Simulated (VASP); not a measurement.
MnGe3O8 (a cell with a defect), 12 atoms in the cell. The cell holds a defect, 12 atoms: a = 4.397 Å, b = 4.397 Å, c = 5.725 Å, α = 90.00°, β = 90.00°, γ = 90.00°. The cell was built by a generator and needn't be a form met in nature.

- Program: VASP 6.6.1
- Task: single point
- Functional: PBE
- Potentials or basis: VASP PAW PBE potentials, release 64 (Ge_d, Mn_pv, O)
- Cutoff: 520 eV
- k mesh: 3 × 3 × 2
- Occupations: gaussian, width 0.02 eV
- Spin: collinear spin, twin_end start
- Starting moments: [0.0, 0.0, 0.01, 2.84, -0.01, -0.01, 0.0, -0.02, -0.01, -0.01, 0.0, -0.02] μB
- Hubbard terms: Mn d U = 3.9 eV
- Dipole correction: no
- Further INCAR settings: ALGO = Normal; EDIFF = 1e-06; NBANDS = 68; ISYM = 0

Potentials or basis: VASP PAW PBE potentials, release 64 (Ge_d, Mn_pv, O).

Run with:

```sh
$ cat potpaw_PBE.64/Ge_d/POTCAR potpaw_PBE.64/Mn_pv/POTCAR potpaw_PBE.64/O/POTCAR > POTCAR
$ mpirun -np 1 vasp_std > vasp.out
```

Hardware: 1 thread of Intel(R) Xeon(R) Platinum 8488C (Sapphire Rapids) (shared host).

Task: How long does it take, and how much memory?

Result: Run time: 3.2 min on 1 thread of Intel(R) Xeon(R) Platinum 8488C (Sapphire Rapids), with other jobs on the host, peak memory 0.33 GiB. Counts: scf iterations 17, k points 10.
